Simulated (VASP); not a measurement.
All values below come from PBEsol GGA, VASP's PBE PAW potentials (set 64) (plane waves; VASP).

VASP input:

KPOINTS:
```
kpoints
0
Gamma
  12 12 12
```

**INCAR**
```
SYSTEM = ErN
PREC = Accurate
ENCUT = 520
EDIFF = 1E-6
NELM = 100
ALGO = Normal
LREAL = .FALSE.
LASPH = .TRUE.
ISMEAR = 1
SIGMA = 0.1
GGA = PS
LMAXMIX = 6
LWAVE = .FALSE.
LCHARG = .FALSE.
IBRION = 2
ISIF = 3
NSW = 60
EDIFFG = -0.01
```

**POSCAR**
```
ErN
1.0
  0.0000000000   2.3945860528   2.3945860528
  2.3945860528   0.0000000000   2.3945860528
  2.3945860528   2.3945860528   0.0000000000
Er N
1 1
Direct
  0.0000000000   0.0000000000   0.0000000000
  0.5000000000   0.5000000000   0.5000000000
```

POTCAR, in this order: Er_3 N (PBE.64 set). Program: vasp_std.

The 4f electrons are frozen in the core of the lanthanide potential, so 4f levels, which can set the real gap, and their magnetism are missing.

Q: Estimate the energy per atom (σ→0), band gap (on the k-mesh).

A: 
| Quantity | Value |
|---|---|
| energy per atom (σ→0) | -8.691 eV/atom |
| band gap (on the k-mesh) | none (metal, semimetal or under 0.01 eV) |

OSZICAR:
```
...
DAV:   6    -0.175013513248E+02    0.18730E+01   -0.14534E+01  2758   0.332E+01    0.257E+01
DAV:   7    -0.173885479866E+02    0.11280E+00   -0.83443E-01  2854   0.840E+00    0.164E+01
DAV:   8    -0.173835097395E+02    0.50382E-02   -0.58955E-02  2516   0.398E+00    0.273E+00
DAV:   9    -0.173823535070E+02    0.11562E-02   -0.29487E-03  2582   0.651E-01    0.509E-01
DAV:  10    -0.173824013375E+02   -0.47830E-04   -0.30974E-04  2522   0.218E-01    0.141E-01
DAV:  11    -0.173823956477E+02    0.56898E-05   -0.44926E-05  2616   0.731E-02    0.855E-03
DAV:  12    -0.173823952435E+02    0.40425E-06   -0.11742E-06  1235   0.126E-02
   1 F= -.17382395E+02 E0= -.17382409E+02  d E =-.173824E+02
```

The structure comes from a computed database's ErN entry (Fm-3m); how it stands against other phases isn't given here. It was relaxed first. The start is the result of an earlier pass.
